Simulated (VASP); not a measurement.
# CsPt (P-6m2) in VASP: reference runs

Reference runs on CsPt: the cell as given and a disturbed copy.

Program: VASP 6.6.1. These are calculated values, not measurements. Logs are shortened: lines on timing, memory, paths and dates and some standing lists are left out, and cuts for length are marked.

### 1 The structure

Symmetry: P-6m2, No. 187, hexagonal system. Conventional cell: a = 3.437 Å, b = 3.437 Å, c = 5.581 Å, α = 90.00°, β = 90.00°, γ = 120.00°. Cs (site symmetry -6m2) is surrounded by 6 Pt at 3.42 Å and 6 Cs at 3.44 Å. Pt (site symmetry -6m2) is surrounded by 6 Cs at 3.42 Å and 6 Pt at 3.44 Å.

The cell was built by a generator and needn't be a form met in nature.

### 2 Single point, PBE

Contents of INCAR:

```
PREC     = Accurate       # precision mode
ENCUT    = 520            # plane-wave cutoff, eV
EDIFF    = 1E-7           # SCF threshold, eV
ISMEAR   = -1             # smearing method
SIGMA    = 0.05           # smearing width, eV
LREAL    = False          # projectors in reciprocal space
LASPH    = True           # aspherical terms in the spheres
NELM     = 80             # most SCF steps
ALGO     = Normal         # electronic algorithm
ISIF     = 2              # what is computed and relaxed
LWAVE    = False          # write WAVECAR
LCHARG   = True           # write CHGCAR
GGA      = PE             # functional
LELF     = True           # ELF
LVHAR    = True         
NBANDS   = 16             # bands
```

Contents of KPOINTS:

```
regular mesh
0
Gamma
  9 9 5
```

Contents of POSCAR:

```
CsPt
1.0
    3.4369900000      0.0000000000      0.0000000000
   -1.7184900000      2.9765200000      0.0000000000
    0.0000000000      0.0000000000      5.5814300000
Cs Pt
1 1
Direct
    0.0000000000      0.0000000000      0.0000000000
    0.3333300000      0.6666700000      0.5000000000
```

Potentials or basis: VASP PAW PBE potentials, release 64 (Cs_sv, Pt).

Started as:

```console
$ cat potpaw_PBE.64/Cs_sv/POTCAR potpaw_PBE.64/Pt/POTCAR > POTCAR
$ mpirun -np 1 vasp_std > vasp.out
```

OUTCAR:

```text
PREC = Accurate
   ENCUT = 520
   EDIFF = 1E-7
   ISMEAR = -1
   LREAL = False
   LASPH = True
   NELM = 80
   ISIF = 2
   GGA = PE

 ion  position               nearest neighbor table
   1  0.000  0.000  0.000-
   2  0.333  0.667  0.500-

  LATTYP: Found a hexagonal cell.
 ALAT       =     3.4369900000
 C/A-ratio  =     1.6239296594

  Lattice vectors:

 A1 = (   3.4369900000,   0.0000000000,   0.0000000000)
 A2 = (  -1.7184900000,   2.9765200000,   0.0000000000)
 A3 = (   0.0000000000,   0.0000000000,   5.5814300000)

Analysis of symmetry for initial positions (statically):
=====================================================================
 Subroutine PRICEL returns:
 Original cell was already a primitive cell.

 Routine SETGRP: Setting up the symmetry group for a
 hexagonal supercell.

 Subroutine GETGRP returns: Found  4 space group operations
 (whereof  4 operations were pure point group operations)
 out of a pool of 24 trial point group operations.

The static configuration has the point symmetry C_2v.

Analysis of symmetry for dynamics (positions and initial velocities):
=====================================================================
 Subroutine PRICEL returns:
 Original cell was already a primitive cell.

 Routine SETGRP: Setting up the symmetry group for a
 hexagonal supercell.

 Subroutine GETGRP returns: Found  4 space group operations
 (whereof  4 operations were pure point group operations)
 out of a pool of 24 trial point group operations.

The dynamic configuration has the point symmetry C_2v.

 Subroutine INISYM returns: Found  4 space group operations
 (whereof  4 operations are pure point group operations),
 and found     1 'primitive' translations

----------------------------------------------------------------------------------------

                                     Primitive cell

  volume of cell :      57.0995

  direct lattice vectors                    reciprocal lattice vectors
     3.436990000  0.000000000  0.000000000     0.290952258  0.167980912  0.000000000
    -1.718490000  2.976520000  0.000000000     0.000000000  0.335962802  0.000000000
     0.000000000  0.000000000  5.581430000     0.000000000  0.000000000  0.179165554

  length of vectors
     3.436990000  3.436986935  5.581430000     0.335962503  0.335962802  0.179165554

  position of ions in fractional coordinates (direct lattice)
     0.000000000  0.000000000  0.000000000
     0.333330000  0.666670000  0.500000000

  ion indices of the primitive-cell ions
   primitive index   ion index
                 1           1
                 2           2

----------------------------------------------------------------------------------------

 KPOINTS: regular mesh

Automatic generation of k-mesh.
 Grid dimensions read from file:
 generate k-points for:    9    9    5

 Generating k-lattice:

  Cartesian coordinates                     Fractional coordinates (reciprocal lattice)
     0.032328029  0.018664546  0.000000000     0.111111111  0.000000000  0.000000000
     0.000000000  0.037329200  0.000000000     0.000000000  0.111111111  0.000000000
     0.000000000  0.000000000  0.035833111     0.000000000  0.000000000  0.200000000

  Length of vectors
     0.037329167  0.037329200  0.035833111

  Shift w.r.t. Gamma in fractional coordinates (k-lattice)
     0.000000000  0.000000000  0.000000000

 Subroutine IBZKPT returns following result:
 ===========================================

 Found     75 irreducible k-points:

 Following reciprocal coordinates:
            Coordinates               Weight
  0.000000  0.000000  0.000000      1.000000
  0.111111 -0.000000  0.000000      4.000000
 -0.111111  0.111111  0.000000      2.000000
  0.222222 -0.000000  0.000000      4.000000
 -0.222222  0.222222  0.000000      2.000000
  0.333333 -0.000000  0.000000      4.000000
[... 16 lines left out ...]
 -0.222222 -0.444444  0.000000      4.000000
  0.444444  0.333333  0.000000      4.000000
 [... further k-points ...]
   k-points           NKPTS =     75   k-points in BZ     NKDIM =     75   number of bands    NBANDS=     16
   number of dos      NEDOS =    301   number of ions     NIONS =      2
   total plane-waves  NPLWV =  32928
   dimension x,y,z NGX =    28 NGY =   28 NGZ =   42
   dimension x,y,z NGXF=    56 NGYF=   56 NGZF=   84
   ions per type =               1   1
   NGX,Y,Z   is equivalent  to a cutoff of  13.54, 13.54, 12.51 a.u.
   NGXF,Y,Z  is equivalent  to a cutoff of  27.09, 27.09, 25.02 a.u.
 SYSTEM =  unknown system
   PREC   = accura    normal or accurate (medium, high low for compatibility)
   ISTART =      0    job   : 0-new  1-cont  2-samecut
   ICHARG =      2    charge: 1-file 2-atom 10-const
   ISPIN  =      1    spin polarized calculation?
   LNONCOLLINEAR =      F non collinear calculations
   LSORBIT =      F    spin-orbit coupling
   LASPH  =      T    aspherical Exc in radial PAW
   ENCUT  =  520.0 eV  38.22 Ry    6.18 a.u.   6.39  6.39 10.38*2*pi/ulx,y,z
   NELM   =     80;   NELMIN=  2; NELMDL= -5     # of ELM steps
   EDIFF  = 0.1E-06   stopping-criterion for ELM
   LREAL  =      F    real-space projection
   EDIFFG = 0.1E-05   stopping-criterion for IOM
   NSW    =      0    number of steps for IOM
   IBRION =     -1    ionic relax: 0-MD 1-quasi-New 2-CG
   NFREE  =      0    steps in history (QN), initial steepest desc. (CG)
   ISIF   =      2    stress and relaxation
   ISYM   =      2    0-nonsym 1-usesym 2-fastsym
   POTIM  = 0.5000    time-step for ionic-motion
   TEBEG  =    0.0;   TEEND  =   0.0 temperature during run
   PSTRESS=    0.0 pullay stress
   NELECT =      19.0000    total number of electrons
   NUPDOWN=      -1.0000    fix difference up-down
   EMIN   =  10.00;   EMAX   =-10.00  energy-range for DOS
   EFERMI =   0.00;   METHOD = LEGACY
   ISMEAR =    -1;   SIGMA  =   0.05  broadening in eV -4-tet -1-fermi 0-gaus
   EFERMI_NEDOS =   21; number of points for ismear=-14 and -15
   IALGO  =     38    algorithm
   IMIX   =      4    mixing-type and parameters
     AMIX     =   0.40;   BMIX     =  1.00
     AMIX_MAG =   1.60;   BMIX_MAG =  1.00
  volume/ion in A,a.u.               =      28.55       192.66
  Fermi-wavevector in a.u.,A,eV,Ry     =   1.134441  2.143782 17.510099  1.286956
  Thomas-Fermi vector in A             =   2.271145
   LORBIT       =      0    0 simple, 1 ext, 2 COOP (PROOUT), +10 PAW based schemes
   GGA     = PE    functional components
   LHFCALC =     F    Hartree Fock is set to
   AEXX    =    0.0000 exact exchange contribution
   IVDW    =     0    specifies the selected vdW correction
   LEPSILON=     F    determine dielectric tensor
   LRPA    =     F    only Hartree local field effects (RPA)
 non-spin polarized calculation
  energy-cutoff  :      520.00
  volume of cell :       57.10
 maximum number of plane-waves:      1555
 NGX is ok and might be reduce to    28
   NGX = 13   NGY = 13   NGZ = 21

 number of electron      19.0000000 magnetization

 Free energy of the ion-electron system (eV)
  ---------------------------------------------------
  ext. energy  EPLUGINS =         0.00000000
  ---------------------------------------------------
  free energy    TOTEN  =        -5.55125049 eV

  energy without entropy =       -5.54044225  energy(sigma->0) =       -5.54584637

 E-fermi :   4.7917     XC(G=0): -10.1582

 val. band max:        4.3647811606   @ k =  -0.4444   0.4444   0.0000
 cond. band min:       4.8161899708   @ k =   0.3333   0.1111   0.0000
 fundamental gap:      0.4514088102
 Fermi energy:         4.7916778593

 k-point     1 :       0.0000    0.0000    0.0000
  band No.  band energies     occupation
      1     -18.5847      2.00000
      2      -5.2704      2.00000
      3      -3.1529      2.00000
      4      -3.1529      2.00000
      5       0.2570      2.00000
      6       2.7525      2.00000
[... 8 lines left out ...]
     15      13.8562      0.00000
     16      13.8563      0.00000

 k-point     2 :       0.1111   -0.0000    0.0000
  band No.  band energies     occupation
      1     -18.4984      2.00000
      2      -5.1826      2.00000
      3      -3.7695      2.00000
      4      -3.2800      2.00000
      5       0.5420      2.00000
      6       2.8580      2.00000
[... 8 lines left out ...]
     15      13.6753      0.00000
     16      13.7836      0.00000

 k-point     3 :      -0.1111    0.1111    0.0000
  band No.  band energies     occupation
      1     -18.4984      2.00000
      2      -5.1826      2.00000
      3      -3.7695      2.00000
      4      -3.2801      2.00000
      5       0.5420      2.00000
      6       2.8580      2.00000
[... 8 lines left out ...]
     15      13.6753      0.00000
     16      13.7836      0.00000

 k-point     4 :       0.2222   -0.0000    0.0000
  band No.  band energies     occupation
      1     -18.2676      2.00000
      2      -5.0586      2.00000
      3      -4.9465      2.00000
      4      -3.5793      2.00000
      5       1.2774      2.00000
      6       2.8899      2.00000
[... 8 lines left out ...]
     15      13.2933      0.00000
     16      13.8249      0.00000

 k-point     5 :      -0.2222    0.2222    0.0000
  band No.  band energies     occupation
      1     -18.2676      2.00000
      2      -5.0586      2.00000
      3      -4.9465      2.00000
      4      -3.5793      2.00000
      5       1.2774      2.00000
      6       2.8899      2.00000
[... 8 lines left out ...]
     15      13.2933      0.00000
     16      13.8249      0.00000

 k-point     6 :       0.3333   -0.0000    0.0000
  band No.  band energies     occupation
      1     -17.9799      2.00000
      2      -6.2819      2.00000
      3      -4.6489      2.00000
      4      -3.8873      2.00000
      5       1.9323      2.00000
      6       3.0046      2.00000
[... 8 lines left out ...]
     15      13.3781      0.00000
     16      13.4365      0.00000
[... 267 lines left out ...]
 k-point    21 :      -0.2222    0.4444    0.0000
  band No.  band energies     occupation
      1     -17.8463      2.00000
      2      -6.3273      2.00000
      3      -4.7765      2.00000
      4      -4.5076      2.00000
      5       2.6436      2.00000
      6       2.8263      2.00000
[... 8 lines left out ...]
     15      10.7464      0.00000
     16      12.1064      0.00000

 k-point    22 :       0.3333    0.2222    0.0000
  band No.  band energies     occupation
      1     -17.6849      2.00000
      2      -6.6297      2.00000
      3      -5.3074      2.00000
      4      -4.3356      2.00000
      5       2.6202      2.00000
      6       2.6844      2.00000
[... 8 lines left out ...]
     15      11.0680      0.00000
     16      12.1669      0.00000

 k-point    23 :      -0.2222   -0.4444    0.0000
  band No.  band energies     occupation
      1     -17.6849      2.00000
      2      -6.6298      2.00000
      3      -5.3074      2.00000
      4      -4.3356      2.00000
      5       2.6202      2.00000
      6       2.6844      2.00000
[... 8 lines left out ...]
     15      11.0680      0.00000
     16      12.1669      0.00000

 k-point    24 :       0.4444    0.3333    0.0000
  band No.  band energies     occupation
      1     -17.6849      2.00000
      2      -6.6297      2.00000
      3      -5.3074      2.00000
      4      -4.3356      2.00000
      5       2.6202      2.00000
      6       2.6844      2.00000
[... 8 lines left out ...]
     15      11.0680      0.00000
     16      12.1669      0.00000

 [... further k-points ...]

------------------------ aborting loop because EDIFF is reached ----------------------------------------

  FORCE on cell =-STRESS in cart. coord.  units (eV):
  Direction    XX          YY          ZZ          XY          YZ          ZX
  --------------------------------------------------------------------------------------
  -------------------------------------------------------------------------------------
  Total        0.1458104      0.1457898      0.1312231     -0.0000175      0.0000000      0.0000000
  in kB        4.0913491      4.0907724      3.6820380     -0.0004910      0.0000000      0.0000000
  external PRESSURE =       3.9547198 kB  Pullay stress =       0.0000000 kB

 VOLUME and BASIS-vectors are now :
 -----------------------------------------------------------------------------
  energy-cutoff  :      520.00
  volume of cell :       57.10
      direct lattice vectors                 reciprocal lattice vectors
     3.436990000  0.000000000  0.000000000     0.290952258  0.167980912  0.000000000
    -1.718490000  2.976520000  0.000000000     0.000000000  0.335962802  0.000000000
     0.000000000  0.000000000  5.581430000     0.000000000  0.000000000  0.179165554

 POSITION                                       TOTAL-FORCE (eV/Angst)
 -----------------------------------------------------------------------------------
      0.00000      0.00000      0.00000        -0.000006      0.000004      0.000000
     -0.00001      1.98436      2.79072         0.000006     -0.000004      0.000000
 -----------------------------------------------------------------------------------
    total drift:                                0.000004      0.000007      0.000000

  FREE ENERGIE OF THE ION-ELECTRON SYSTEM (eV)
  ---------------------------------------------------
  free  energy   TOTEN  =        -5.5512504854 eV

  energy  without entropy=       -5.5404422479  energy(sigma->0) =       -5.54584637
```

Run time: 30 s. Hardware: 1 thread of Intel Xeon Platinum 8559C (Emerald Rapids), shared host; peak memory 0.22 GiB.

What came out:

* Free energy: -5.5513 eV
* Pressure: 0.4 GPa
* Band gap on the k mesh: none (metal or under the smearing width)

### 3 Single point, PBE (atoms moved at random, drawn with an rms of 0.05 Å)

Contents of INCAR:

```
PREC = Accurate
ENCUT = 520
EDIFF = 1E-7
ISMEAR = -1
SIGMA = 0.05
LREAL = False
LASPH = True
NELM = 80
ALGO = Normal
ISIF = 2
LWAVE = False
LCHARG = True
GGA = PE
LELF = True
LVHAR = True
NBANDS = 16
```

KPOINTS is that of step 2.

Contents of POSCAR:

```
CsPt
1.0
    3.4369900000      0.0000000000      0.0000000000
   -1.7184900000      2.9765200000      0.0000000000
    0.0000000000      0.0000000000      5.5814300000
Cs Pt
1 1
Direct
   -0.0051430000      0.0010840000      0.0004560000
    0.3269310000      0.6573920000      0.5000700000
```

Potentials or basis: VASP PAW PBE potentials, release 64 (Cs_sv, Pt).

Started as:

```console
$ cat potpaw_PBE.64/Cs_sv/POTCAR potpaw_PBE.64/Pt/POTCAR > POTCAR
$ mpirun -np 1 vasp_std > vasp.out
```

Wall time 76 s (1 thread of Intel Xeon Platinum 8559C (Emerald Rapids), shared host); peak memory 0.32 GiB.

Results (log left out):

```
Free energy            : -5.5511 eV
Pressure               : 0.4 GPa
Largest force          : 0.011 eV/Å
Band gap on the k mesh : none (metal or under the smearing width)
```

Forces on the atoms (eV/Å):
```
Cs   0.003 -0.009 -0.006
Pt  -0.003  0.009  0.006
```

Stress tensor (GPa, compression positive):
```
0.31 0.04 0.00
0.04 0.50 0.00
0.00 0.00 0.37
```

Levels at points of the mesh, in eV from the Fermi level:
```csv
k point,band 5,band 6,band 7,band 8,band 9,band 10,band 11,band 12,band 13,band 14
"(0.00, 0.00, 0.00)",-4.53,-2.04,-1.61,-1.61,-1.06,-1.05,2.28,4.51,4.74,4.75
```
